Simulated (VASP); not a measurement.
Method: PBE GGA, VASP's PBE PAW potentials (set 64) (plane waves; VASP 6.6.1).

The input files of a VASP run:

**POSCAR**
```
Ho
1.0
  1.8039385620  -3.1245132989  -0.0360787712
  1.8039385620   3.1245132989  -0.0360787712
 -0.1111251967   0.0000000000   5.5562598342
Ho
2
Direct
  0.3333330000   0.6666670000   0.2500000000
  0.6666670000   0.3333330000   0.7500000000
```

**INCAR**
```
SYSTEM = Ho
PREC = Accurate
ENCUT = 480
EDIFF = 1E-7
NELM = 100
ALGO = Normal
LREAL = .FALSE.
LASPH = .TRUE.
ISMEAR = 1
SIGMA = 0.1
GGA = PE
LMAXMIX = 6
LWAVE = .FALSE.
LCHARG = .FALSE.
ISIF = 2
IBRION = 2
NSW = 30
EDIFFG = -0.01
```

### KPOINTS
```
K-points
0
G
 12 12 6
```

POTCAR, in this order: Ho_3 (PBE.64 set). Program: vasp_std.

Output

OSZICAR:
```
       N       E                     dE             d eps       ncg     rms          rms(c)
DAV:   1     0.761465201276E+02    0.76147E+02   -0.80903E+03  7176   0.122E+03
DAV:   2    -0.442792080723E+01   -0.80574E+02   -0.79114E+02  9213   0.515E+02
DAV:   3    -0.881095103157E+01   -0.43830E+01   -0.41252E+01 10527   0.874E+01
DAV:   4    -0.900640835051E+01   -0.19546E+00   -0.18533E+00 10871   0.121E+01
DAV:   5    -0.901120790560E+01   -0.47996E-02   -0.47869E-02 10486   0.207E+00    0.241E+01
DAV:   6    -0.901183305405E+01   -0.62515E-03   -0.26048E-02 10587   0.211E+00    0.144E+01
DAV:   7    -0.902033362368E+01   -0.85006E-02   -0.47639E-02 10159   0.296E+00    0.307E-01
DAV:   8    -0.902005771836E+01    0.27591E-03   -0.29094E-03  9298   0.591E-01    0.621E-02
DAV:   9    -0.902007626310E+01   -0.18545E-04   -0.21422E-04 10602   0.175E-01    0.333E-02
DAV:  10    -0.902006992135E+01    0.63417E-05   -0.27948E-05 10588   0.555E-02    0.437E-02
DAV:  11    -0.902007067164E+01   -0.75029E-06   -0.25068E-06 10251   0.154E-02    0.383E-03
DAV:  12    -0.902007091856E+01   -0.24692E-06   -0.20425E-07  6232   0.575E-03    0.203E-03
DAV:  13    -0.902007086996E+01    0.48599E-07   -0.46917E-08  5581   0.571E-03
   1 F= -.90200709E+01 E0= -.90200536E+01  d E =-.902007E+01
       N       E                     dE             d eps       ncg     rms          rms(c)
DAV:   1    -0.902007230686E+01   -0.13883E-05   -0.15882E-03  9760   0.864E-01    0.103E-02
DAV:   2    -0.902008661961E+01   -0.14313E-04   -0.14670E-04  9580   0.111E-01    0.432E-03
DAV:   3    -0.902008679912E+01   -0.17951E-06   -0.29932E-06 10377   0.200E-02    0.360E-03
DAV:   4    -0.902008673802E+01    0.61099E-07   -0.89000E-08  5564   0.881E-03
   2 F= -.90200867E+01 E0= -.90200682E+01  d E =-.158681E-04
       N       E                     dE             d eps       ncg     rms          rms(c)
DAV:   1    -0.901999256681E+01    0.94232E-04   -0.14259E-02  9595   0.259E+00    0.310E-02
DAV:   2    -0.902012105125E+01   -0.12848E-03   -0.13183E-03  9606   0.333E-01    0.128E-02
DAV:   3    -0.902012259382E+01   -0.15426E-05   -0.25490E-05 10376   0.588E-02    0.106E-02
DAV:   4    -0.902012219457E+01    0.39925E-06   -0.13808E-06 10747   0.257E-02    0.531E-03
DAV:   5    -0.902012218477E+01    0.98028E-08   -0.39551E-07  7705   0.153E-02
   3 F= -.90201222E+01 E0= -.90201005E+01  d E =-.513148E-04
```

OUTCAR:
```
------------------------ aborting loop because EDIFF is reached ----------------------------------------
  FORCE on cell =-STRESS in cart. coord.  units (eV):
  Direction    XX          YY          ZZ          XY          YZ          ZX
  --------------------------------------------------------------------------------------
  Total        0.0141197      0.0163594      0.1427860      0.0000000      0.0000000      0.4745114
  in kB        0.3613214      0.4186350      3.6538720      0.0000000      0.0000000     12.1426724
  external PRESSURE =       1.4779428 kB  Pullay stress =       0.0000000 kB
  volume of cell :       62.61
      direct lattice vectors                 reciprocal lattice vectors
     1.803938562 -3.124513299 -0.036078771     0.277282215 -0.160024923  0.005545644
     1.803938562  3.124513299 -0.036078771     0.277282215  0.160024923  0.005545644
    -0.111125197  0.000000000  5.556259834     0.003600984  0.000000000  0.180049204
 POSITION                                       TOTAL-FORCE (eV/Angst)
 -----------------------------------------------------------------------------------
      1.77616      1.03895      1.35299         0.000000     -0.007213     -0.000000
      1.72059     -1.03895      4.13112        -0.000000      0.007213      0.000000
 -----------------------------------------------------------------------------------
    total drift:                                0.000000     -0.000000     -0.000000
  FREE ENERGIE OF THE ION-ELECTRON SYSTEM (eV)
  ---------------------------------------------------
  free  energy   TOTEN  =        -9.0201221848 eV

  energy  without entropy=       -9.0200571531  energy(sigma->0) =       -9.02010051

 reached required accuracy - stopping structural energy minimisation
```
(Selected blocks of OUTCAR.)

### CONTCAR
```
Ho
   1.00000000000000
     1.8039385619999999   -3.1245132989000002   -0.0360787712000000
     1.8039385619999999    3.1245132989000002   -0.0360787712000000
    -0.1111251967000000    0.0000000000000000    5.5562598341999996
  Ho
     2
Direct
     0.3337414401489514    0.6662585598510486    0.2500000000000000
     0.6662585598510486    0.3337414401489514    0.7500000000000000
```

The 4f electrons are frozen in the core of the lanthanide potential, so 4f levels, which can set the real gap, and their magnetism are missing.

The compound is Ho in the hcp structure. This cell was strained or had an atom moved on purpose. Symmetry was kept, so distortions that lower it aren't found.
